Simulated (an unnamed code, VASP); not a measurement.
## AlN (F-43m) in two plane-wave programs

Wanted: the spread between two codes on one cell, functional and k mesh. The cell is taken from a series of runs on this material, whose earlier steps may have relaxed, scaled, displaced or heated it; both programs get it as it stands.

Main program and level: unnamed code; plane waves, with VASP 6.6.1 beside it; r2SCAN.

The structure was built from a prototype and need not be the compound's stable phase.

## 1. The starting structure

The structure is cubic, space group F-43m (No. 216). The conventional cell has a = 4.378 Å, b = 4.378 Å, c = 4.378 Å, α = 90.00°, β = 90.00°, γ = 90.00°. Al has 4 N at 1.90 Å nearest. Nearest to N lie 4 Al at 1.90 Å. Farther neighbours and most contacts between anions are not listed.

## 2. VASP: relaxation of cell and atoms, r2SCAN

The relaxed volume is the usual yardstick between codes: in a stiff, nearly cubic crystal its relative difference is about their pressure difference at one cell divided by the bulk modulus.

Lines of VASP's logs that name or quote its potential files are left out.

Input file INCAR:

```
SYSTEM = AlN
PREC = Accurate
ENCUT = 660
EDIFF = 1E-07
NELM = 120
ISMEAR = 0
SIGMA = 0.01
LREAL = .FALSE.
ALGO = Normal
METAGGA = R2SCAN
LASPH = .TRUE.
NBANDS = 10
LORBIT = 11
LWAVE = .FALSE.
LCHARG = .FALSE.
ISIF = 3
IBRION = 2
NSW = 80
EDIFFG = -0.005
GGA_COMPAT = .FALSE.
NELMIN = 4
EFERMI = MIDGAP
LMIXTAU = .TRUE.
```

Input file POSCAR:

```
AlN
1.0
    0.0000000000      2.1888610000      2.1888610000
    2.1888610000      0.0000000000      2.1888610000
    2.1888610000      2.1888610000      0.0000000000
Al N
1 1
Direct
    0.0000000000      0.0000000000      0.0000000000
    0.2500000000      0.2500000000      0.2500000000
```

Input file KPOINTS:

```
Automatic mesh
0
Gamma
11 11 11
0 0 0
```

Potentials, in the order of the species: Al and N (PBE family, release 64).

On the command line:

```
> mpirun -np 1 vasp_std
```

Numbers of over 12 decimals in the logs are rounded to 6 here.

The log of the run:

```text
[banner, memory and clock lines left out]
running    1 mpi-ranks, on    1 nodes
 distrk:  each k-point on    1 cores,    1 groups
 distr:  one band on    1 cores,    1 groups

 POSCAR found type information on POSCAR AlN
 POSCAR found :  2 types and       2 ions
|                                                                             |
|               ----> ADVICE to this user running VASP <----                  |
|                                                                             |
|     You enforced a specific xc type in the INCAR file but a different       |
|     [... a line on the potential file left out ...]
|     I HOPE YOU KNOW WHAT YOU ARE DOING!                                     |
|                                                                             |

 LDA part: xc-table for (None), standard interpolation
 POSCAR, INCAR and KPOINTS ok, starting setup
 FFT: planning ... GRIDC
 FFT: planning ... GRID_SOFT
 FFT: planning ... GRID
 WAVECAR not read
 entering main loop
       N       E                     dE             d eps       ncg     rms          rms(c)
DAV:   1     0.129157083730E+02    0.12916E+02   -0.45158E+03  1120   0.839E+02
DAV:   2    -0.221705135969E+02   -0.35086E+02   -0.34070E+02  1348   0.182E+02
DAV:   3    -0.234987335962E+02   -0.13282E+01   -0.13260E+01  1332   0.351E+01
DAV:   4    -0.235067489865E+02   -0.80154E-02   -0.80147E-02  1300   0.280E+00
DAV:   5    -0.235068553333E+02   -0.10635E-03   -0.10634E-03  1336   0.324E-01    0.884E+00
DAV:   6    -0.188561166957E+02    0.46507E+01   -0.81489E+00  1328   0.177E+01    0.395E+00
DAV:   7    -0.193097805674E+02   -0.45366E+00   -0.11534E+00  1262   0.703E+00    0.224E+00
DAV:   8    -0.187286198686E+02    0.58116E+00   -0.86959E-01  1132   0.630E+00    0.160E+00
DAV:   9    -0.191463229475E+02   -0.41770E+00   -0.24510E-01  1122   0.469E+00    0.713E-01
DAV:  10    -0.191663510724E+02   -0.20028E-01   -0.38850E-02  1150   0.137E+00    0.362E-01
DAV:  11    -0.191664310009E+02   -0.79929E-04   -0.71125E-04  1278   0.267E-01    0.339E-01
DAV:  12    -0.191668229476E+02   -0.39195E-03   -0.60374E-05  1262   0.484E-02    0.349E-01
DAV:  13    -0.191784785435E+02   -0.11656E-01   -0.61568E-03  1120   0.588E-01    0.296E-01
DAV:  14    -0.191784240633E+02    0.54480E-04   -0.13214E-04  1248   0.119E-01    0.284E-01
[...]
DAV:  23    -0.191782643593E+02    0.79636E-05   -0.31363E-05  1288   0.407E-02    0.619E-02
DAV:  24    -0.191782584656E+02    0.58937E-05   -0.39970E-06  1366   0.174E-02    0.265E-02
DAV:  25    -0.191782595396E+02   -0.10740E-05   -0.37179E-06  1360   0.130E-02    0.635E-03
DAV:  26    -0.191782570877E+02    0.24519E-05   -0.14706E-07  1114   0.463E-03    0.884E-04
DAV:  27    -0.191782576556E+02   -0.56790E-06   -0.39783E-08   580   0.138E-03    0.463E-04
DAV:  28    -0.191782570986E+02    0.55708E-06   -0.88720E-09   578   0.824E-04    0.383E-04
DAV:  29    -0.191782572891E+02   -0.19052E-06   -0.98922E-10   576   0.464E-04    0.691E-05
DAV:  30    -0.191782572454E+02    0.43690E-07   -0.50610E-10   566   0.179E-04
   1 F= -.19178257E+02 E0= -.19178257E+02  d E =-.191783E+02
 curvature:   0.00 expect dE= 0.000E+00 dE for cont linesearch  0.000E+00
 trial: gam= 0.00000 g(F)=  0.507E-49 g(S)=  0.278E-02 ort = 0.000E+00 (trialstep = 0.100E+01)
 search vector abs. value=  0.278E-02
 bond charge predicted
       N       E                     dE             d eps       ncg     rms          rms(c)
DAV:   1    -0.191824752007E+02   -0.42179E-02   -0.10773E-01  1148   0.256E+00    0.449E-01
DAV:   2    -0.191780178626E+02    0.44573E-02   -0.21980E-02  1180   0.962E-01    0.147E-01
DAV:   3    -0.191781330676E+02   -0.11521E-03   -0.10588E-03  1140   0.310E-01    0.417E-02
DAV:   4    -0.191782089431E+02   -0.75875E-04   -0.61443E-05  1130   0.918E-02    0.166E-02
DAV:   5    -0.191781147042E+02    0.94239E-04   -0.53738E-05  1136   0.955E-02    0.877E-03
DAV:   6    -0.191782063745E+02   -0.91670E-04   -0.22605E-05  1130   0.668E-02    0.678E-03
DAV:   7    -0.191781783554E+02    0.28019E-04   -0.70132E-06  1138   0.293E-02    0.391E-03
DAV:   8    -0.191781885062E+02   -0.10151E-04   -0.95062E-07  1172   0.101E-02    0.501E-04
DAV:   9    -0.191781862396E+02    0.22666E-05   -0.68357E-08   678   0.253E-03    0.332E-04
DAV:  10    -0.191781872489E+02   -0.10092E-05   -0.17886E-08   568   0.131E-03    0.378E-04
DAV:  11    -0.191781875717E+02   -0.32280E-06   -0.78130E-09   566   0.738E-04    0.390E-05
DAV:  12    -0.191781875500E+02    0.21646E-07   -0.73777E-10   566   0.327E-04
   2 F= -.19178188E+02 E0= -.19178188E+02  d E =0.696954E-04
 trial-energy change:    0.000070  1 .order    0.000005   -0.002776    0.002787
 step:   0.4817(harm=  0.4991)  dis= 0.00000  next Energy=   -19.178919 (dE=-0.661E-03)
 bond charge predicted
       N       E                     dE             d eps       ncg     rms          rms(c)
DAV:   1    -0.191799979927E+02   -0.18104E-02   -0.28880E-02  1144   0.132E+00    0.233E-01
DAV:   2    -0.191788268815E+02    0.11711E-02   -0.60121E-03  1170   0.501E-01    0.755E-02
DAV:   3    -0.191789382470E+02   -0.11137E-03   -0.28227E-04  1140   0.160E-01    0.216E-02
DAV:   4    -0.191788946370E+02    0.43610E-04   -0.16834E-05  1130   0.483E-02    0.842E-03
DAV:   5    -0.191789476084E+02   -0.52971E-04   -0.14368E-05  1138   0.495E-02    0.446E-03
DAV:   6    -0.191789102263E+02    0.37382E-04   -0.59877E-06  1130   0.343E-02    0.349E-03
DAV:   7    -0.191789265060E+02   -0.16280E-04   -0.19233E-06  1138   0.152E-02    0.198E-03
DAV:   8    -0.191789216719E+02    0.48341E-05   -0.25379E-07  1168   0.523E-03    0.253E-04
DAV:   9    -0.191789229686E+02   -0.12967E-05   -0.19155E-08   572   0.135E-03    0.184E-04
DAV:  10    -0.191789224355E+02    0.53310E-06   -0.45704E-09   566   0.667E-04    0.200E-04
DAV:  11    -0.191789222565E+02    0.17902E-06   -0.23319E-09   566   0.394E-04    0.229E-05
DAV:  12    -0.191789222622E+02   -0.57423E-08   -0.21563E-10   566   0.177E-04
   3 F= -.19178922E+02 E0= -.19178922E+02  d E =-.665017E-03
 curvature:  -0.25 expect dE=-0.131E-05 dE for cont linesearch -0.131E-05
 trial: gam=-0.04165 g(F)=  0.142E-47 g(S)=  0.526E-05 ort = 0.121E-03 (trialstep = 0.896E+00)
 search vector abs. value=  0.101E-07
 reached required accuracy - stopping structural energy minimisation
```

OUTCAR, selected parts (step 2):

```text
ion  position               nearest neighbor table
   1  0.000  0.000  0.000-   2 1.90   2 1.90   2 1.90   2 1.90
   2  0.250  0.250  0.250-   1 1.90   1 1.90   1 1.90   1 1.90

  LATTYP: Found a face centered cubic cell.
 ALAT       =     4.3777220000

 Subroutine GETGRP returns: Found 24 space group operations
 (whereof 24 operations were pure point group operations)

The static configuration has the point symmetry T_d .

 Found     56 irreducible k-points:

   k-points           NKPTS =     56   k-points in BZ     NKDIM =     56   number of bands    NBANDS=     10

   dimension x,y,z NGX =    28 NGY =   28 NGZ =   28
   dimension x,y,z NGXF=    56 NGYF=   56 NGZF=   56

   ENCUT  =  660.0 eV  48.51 Ry    6.96 a.u.   6.48  6.48  6.48*2*pi/ulx,y,z

   NELECT =       8.0000    total number of electrons

 k-points in reciprocal lattice and weights: Automatic mesh
   0.00000000  0.00000000  0.00000000       0.001
   0.09090909  0.00000000  0.00000000       0.006
   0.18181818  0.00000000  0.00000000       0.006
   0.27272727  0.00000000  0.00000000       0.006
   0.36363636  0.00000000  0.00000000       0.006
   0.45454545  0.00000000  0.00000000       0.006
   0.09090909  0.09090909  0.00000000       0.005
   0.18181818  0.09090909  0.00000000       0.018
   0.27272727  0.09090909  0.00000000       0.018
[...]
-0.36363636  0.45454545  0.18181818       0.018
  -0.27272727  0.45454545  0.18181818       0.018

 average (electrostatic) potential at core
       1 -74.5217       2 -62.7660

 E-fermi :   7.7251

 k-point     1 :       0.0000    0.0000    0.0000
  band No.  band energies     occupation
      1     -10.0487      2.00000
      2       5.6945      2.00000
      3       5.6945      2.00000
      4       5.6945      2.00000
      5      10.5883      0.00000
      6      19.2176      0.00000
      7      19.2176      0.00000
      8      19.2176      0.00000
      9      24.2297      0.00000
    ...

 k-point     2 :       0.0909    0.0000    0.0000
  band No.  band energies     occupation
      1      -9.9271      2.00000
      2       5.0178      2.00000
      3       5.6513      2.00000
      4       5.6513      2.00000
      5      11.1485      0.00000
      6      18.8986      0.00000
      7      19.3403      0.00000
      8      19.3403      0.00000
      9      23.1234      0.00000
    ...

 k-point     3 :       0.1818    0.0000    0.0000
  band No.  band energies     occupation
      1      -9.5788      2.00000
      2       3.5840      2.00000
      3       5.5397      2.00000
      4       5.5397      2.00000
      5      12.2086      0.00000
      6      18.1977      0.00000
      7      19.3309      0.00000
      8      19.3309      0.00000
      9      22.4594      0.00000
    ...

  Total       -0.0085289     -0.0085289     -0.0085289      0.0000000      0.0000000      0.0000000
  in kB       -0.6559788     -0.6559788     -0.6559788      0.0000000      0.0000000      0.0000000
  external PRESSURE =      -0.6559788 kB  Pullay stress =       0.0000000 kB

  energy-cutoff  :      660.00
  volume of cell :       20.83
      direct lattice vectors                 reciprocal lattice vectors
     0.000000000  2.183879425  2.183879425    -0.228950369  0.228950369  0.228950369
     2.183879425  0.000000000  2.183879425     0.228950369 -0.228950369  0.228950369
     2.183879425  2.183879425 -0.000000000     0.228950369  0.228950369 -0.228950369

 POSITION                                       TOTAL-FORCE (eV/Angst)
 -----------------------------------------------------------------------------------
      0.00000      0.00000      0.00000         0.000000      0.000000      0.000000
      1.09194      1.09194      1.09194        -0.000000     -0.000000     -0.000000
 -----------------------------------------------------------------------------------
    total drift:                                0.000000      0.000000      0.000000

  FREE ENERGIE OF THE ION-ELECTRON SYSTEM (eV)
  ---------------------------------------------------
  free  energy   TOTEN  =       -19.1789222622 eV

  energy  without entropy=      -19.1789222622  energy(sigma->0) =      -19.17892226

 reached required accuracy - stopping structural energy minimisation

 total charge
# of ion       s       p       d       tot
------------------------------------------
    1        0.369   0.454   0.000   0.823
    2        1.228   2.662   0.000   3.890
--------------------------------------------------
tot          1.597   3.116   0.000   4.713

[... 3 further parts left out ...]
```

## 3. The unnamed code: relaxation of cell and atoms, r2SCAN

The unnamed code runs on its default PAW (the set named soft_2) files.

The same cell, functional and mesh now go to the unnamed code.

Input file input.yaml:

```yaml
crystal:
  lattice:
    - [0.0, 2.188861, 2.188861]
    - [2.188861, 0.0, 2.188861]
    - [2.188861, 2.188861, 0.0]
  atoms:
    - { symbol: Al, position: [0.0, 0.0, 0.0] }
    - { symbol: "N", position: [0.25, 0.25, 0.25] }
basis:
  ecutwfc: 500
  xc_grid: 2
hamiltonian:
  xc: r2scan
kpoints:
  mp_grid: { grid: [11, 11, 11] }
scf:
  occupations: { method: fixed }
  max_iter: 100
relax:
  f_tol: 0.005
  max_steps: 60
  cell: {}
output:
  forces: true
  stress: true
checkpoint:
  write: "../cell.run"
  compress: false
  write_wavefunctions: false
  write_every: 100000
```

On the command line:

```
> dft run input.yaml --threads 4 --pin off --max-ram 7536MiB --backend cpu --events-out ev --progress --plain --runs-dir out
```

The log of the run:

```text
Engine: dft, aarch64-unknown-linux-gnu
Pseudopotentials: kind: paw
Pseudopotential: Al, paw, valence charge 3, recommended cutoff 500 eV (meta_gga), Al.paw
Pseudopotential: N, paw, valence charge 5, recommended cutoff 500 eV (meta_gga), N.paw
Functional definition: r2SCAN
  parameter k0 = 0.174
  parameter k1 = 0.065
  parameter a1 = 4.9479
  exchange = r2scan_x(k0 = k0, k1 = k1, a1 = a1)
  correlation = r2scan_c
Crystal: 2 atoms, lattice volume = 20.974 Å³
Basis set: ecut = 500 eV, 531 PW (Γ), exchange–correlation on 48×48×48 points (8 copies of the dense FFT grid, shifted against one another)
Bands: 8, of which v1, the nominal top of the filled ones, is band 4 counted from 1 (3 counted from 0)
Symmetry: 24 space group operations
Space group: F-43m (ITA 216), of the structure as read, at distance tolerance 2.8e-5 Å
k-points: 56 of 1331 (time reversal used)
Non-local potential: Al, projectors of the file, l = 0: 2, l = 1: 2, l = 2: 1
Non-local potential: N, projectors of the file, l = 0: 2, l = 1: 2, l = 2: 1
PAW form: soft (Blöchl's): semilocal exchange-correlation on the pseudo side does not see the compensation charge
PAW frozen core: Al, regenerated for the run's functional (the file was generated under x = pbe(κ = 0.804, μ = 0.219515), c = pbe(β = 0.066725))
PAW frozen core: N, regenerated for the run's functional (the file was generated under x = pbe(κ = 0.804, μ = 0.219515), c = pbe(β = 0.066725))
PAW one-centre angular grid: Al, 302 points (default); XC on 160 Gauss nodes
PAW one-centre angular grid: N, 302 points (default); XC on 160 Gauss nodes
Initial density: superposition of atomic densities (neutral atoms: chi_scale 0, normalization atom), corrected by the library's trained network
Initial wavefunctions: pseudopotential atomic-orbital guess
Functional: x = r2scan, c = r2scan; τ floored in thin density (d = 2e-4 eV/Å³)
SCF iter   1: F=—  HF=-928.367036 eV  |F-HF|=—  |Δ(HF+E_count)|=         —  Δρ=6.94e-3  dr2=1.09e-2  dr2_τ=1.54e-1  ethr=1.77e-3  ⟨swp⟩=4.9  Hψ=2972  notcnv=0  defer=25
preconditioner: auto → none  [insulator: Δε(μ)=4.094 eV  Ē_g=16.505 eV  n_scr=0 (ndim 8)  ℏωp=22.9 eV  f_vac=0.000  ε∞_Penn≈2.9]
SCF iter   2: F=—  HF=-928.437008 eV  |F-HF|=—  |Δ(HF+E_count)|=   7.00e-2  Δρ=4.59e-3  dr2=1.93e-3  dr2_τ=2.03e-4  ethr=1.36e-4  ⟨swp⟩=2.4  Hψ=1258  notcnv=0  defer=110
SCF iter   3: F=—  HF=-928.436804 eV  |F-HF|=—  |Δ(HF+E_count)|=   2.04e-4  Δρ=1.05e-3  dr2=1.55e-4  dr2_τ=3.66e-5  ethr=2.42e-5  ⟨swp⟩=2.0  Hψ=562  notcnv=0  defer=110
SCF iter   4: F=—  HF=-928.436780 eV  |F-HF|=—  |Δ(HF+E_count)|=   2.39e-5  Δρ=2.17e-4  dr2=1.08e-5  dr2_τ=5.95e-7  ethr=1.94e-6  ⟨swp⟩=2.9  Hψ=775  notcnv=0  defer=110
SCF iter   5: F=—  HF=-928.436778 eV  |F-HF|=—  |Δ(HF+E_count)|=   2.06e-6  Δρ=4.79e-5  dr2=5.61e-7  dr2_τ=4.68e-8  ethr=1.35e-7  ⟨swp⟩=2.6  Hψ=651  notcnv=0  defer=1
SCF iter   6: F=-928.436778 eV  HF=-928.436778 eV  |F-HF|=3.17e-8  |Δ(HF+E_count)|=   1.90e-8  Δρ=1.70e-5  dr2=7.21e-8  dr2_τ=1.23e-9  ethr=1.25e-9  ⟨swp⟩=4.0  Hψ=1343  notcnv=0
SCF 1 converged in 6 iterations: F = -928.436778 eV  dr2 = 7.21e-8
  greatest PAW one-centre occupation: 0.794 electrons in one spin orbital (limit 2), on the N atom at site 1 (counted from 0), in its partial waves of l = 0
relax step   1: F+E_penalty+E_count = -928.43677820 eV  Δ(F+E_penalty+E_count) = +0.000e0 eV  max|allowed force component| = 2.174e-16 eV/Å  Δτ_max = 0.0000 Å  P = -1.136 GPa  Ω = 20.974 Å³  (6 SCF iters, dr2 threshold 1.00e-7 eV, accepted)
[...]
relax step   2: F+E_penalty+E_count = -928.43710325 eV  Δ(F+E_penalty+E_count) = -3.250e-4 eV  max|allowed force component| = 1.203e-16 eV/Å  Δτ_max = 0.0000 Å  P = -0.552 GPa  Ω = 20.915 Å³  energy of the carried Pulay correction = +1.450e-5 eV  (4 SCF iters, dr2 threshold 2.00e-7 eV, accepted)
[...]
relax step   3: F+E_penalty+E_count = -928.43721231 eV  Δ(F+E_penalty+E_count) = -1.091e-4 eV  max|allowed force component| = 1.573e-16 eV/Å  Δτ_max = 0.0000 Å  P = +0.002 GPa  Ω = 20.860 Å³  energy of the carried Pulay correction = +2.815e-5 eV  (4 SCF iters, dr2 threshold 2.00e-7 eV, accepted)
[...]
relax step   4: F+E_penalty+E_count = -928.43717695 eV  Δ(F+E_penalty+E_count) = +3.537e-5 eV  max|allowed force component| = 1.619e-16 eV/Å  Δτ_max = 0.0000 Å  P = +0.003 GPa  Ω = 20.860 Å³  stress off target by 2.99e-3 GPa  SCF on the basis re-selected at this cell (its energy is not comparable with the rows above)  (4 SCF iters)
basis re-selected at this cell: Δ(F+E_penalty+E_count) = +3.537e-5 eV, ΔP = +0.001 GPa vs the last step (what re-selecting the basis moved, of the pressure what is left beyond the Pulay correction that the steps carried, after the strain that the cell walked since its last selection, with what the two solves' SCF thresholds leave and, on support functions, any second-order correction that the steps lacked; it is no m [...]
SCF converged after 4 iterations
Free energy (F): -928.437177 eV
Harris-Foulkes:  -928.437177 eV  (|F-HF|=5.68e-13)
Internal energy: -928.437177 eV  (E = F + TS)
E sigma→0 (E₀):  -928.437177 eV
Fermi energy:    6.691110 eV
--- Per-component energies (eV) ---
  E_band       = 11.406862
  E_kinetic    = 160.459119
  E_local      = -223.557648  (includes V_loc(G=0)·N_el)
  E_nonlocal   = 54.311330
  E_hartree    = 78.215950
  E_xc         = -98.826051
  E_vxc        = -119.109663  (∫ρ·V_xc dr)
  E_paw        = -602.466900  (= ΣΔE_a)
  E_vpaw       = -23.520819  (= ΣTr[D̂ρ^β])
  E_aug_tail   = 0.000016  (compensation charges beyond the density's cutoff)
  E_vtau       = 6.392644  (kinetic-family band-sum trace: ∫τ·v_τ [+ j·A + Jᵃ·Aᵃ] dr)
  E_ewald      = -296.483321
  E_core_change = -0.089673  (= ΣΔE_core)
  E_smearing   = -0.000000  (= −TS)
  E_closure    = 0.000000  (closes the sum)
  Σ components = -928.437177   (vs F -928.437177, Δ=0.00e0)
--- Forces (eV/Å), atoms counted from 1 ---
  atom   1  Al    -0.00000000    -0.00000000    -0.00000000
  atom   2  N      0.00000000     0.00000000     0.00000000
  max |Σ_I F_I| component: 1.48e-16 eV/Å
--- Stress (GPa, compression-positive) ---
        0.002993       0.000000       0.000000
        0.000000       0.002993       0.000000
       -0.000000       0.000000       0.002993
  P = ⅓ Tr σ = 0.0030 GPa (0.030 kbar)
--- Relaxed structure (3 steps of the walk, 3 accepted, 1 SCFs on fresh bases) ---
  F+E_penalty+E_count = -928.43717695 eV   max|allowed force component| = 1.619e-16 eV/Å   (the final SCF, on the basis selected at the relaxed cell)
  cell:  # Å, volume = 20.8599 Å³
    - [0, 2.184879, 2.184879]
    - [2.184879, 0, 2.184879]
    - [2.184879, 2.184879, 0]
  atoms:
    - { symbol: Al, position: [0, 0, 0] }
    - { symbol: N, position: [0.250000, 0.250000, 0.250000] }
```

Run time: 2.7 s. Hardware: 4 threads of Arm Neoverse V1, shared host; peak memory 0.3 GiB.

## 4. Comparison

Known differences besides the potentials themselves: VASP keeps PBE cores, the unnamed code makes them for the functional; fixed occupations in the unnamed code, narrow Gaussian smearing in VASP; the cutoff is 500 eV in the unnamed code and 660 eV in VASP; the unnamed code adds a Pulay correction to the stress that steers its cell, VASP none. Total energies have different zeros and are not compared.

Both answers:

```tsv
quantity	unnamed code	VASP	difference
volume (Å³)	20.86	20.83	+0.14 %
edge a after relaxation, in the typed setting (Å)	3.090	3.088	+0.05 %
```

## 5. Outcome

| Quantity | Value |
| --- | --- |
| difference in volume (relaxation of cell and atoms, r2SCAN) | 0.14 % |

**Reading.** The difference in volume is 0.14 % (relaxation of cell and atoms, r2SCAN), within the 1.2 % picked in this series as the mark of a large difference, as far as the stopping tolerances let one tell. Such differences can come from data sets, numerical settings and the points named under the comparisons, not from the functional's error against experiment.

[Lines on the potential files, build, host, timing and source positions are cut from VASP's logs without a mark.]

[Logs are printed without paths, hosts, clocks, repeated set-up lines and the standing remarks that a program may print on its own settings, such as how far it seeks lower states.]

[Hosts, paths, dates, database ids (printed as entryN), source tags and the programs' standing remarks are cut or masked in the printed files.]

[VASP runs that did not converge can be left out without a line of their own.]
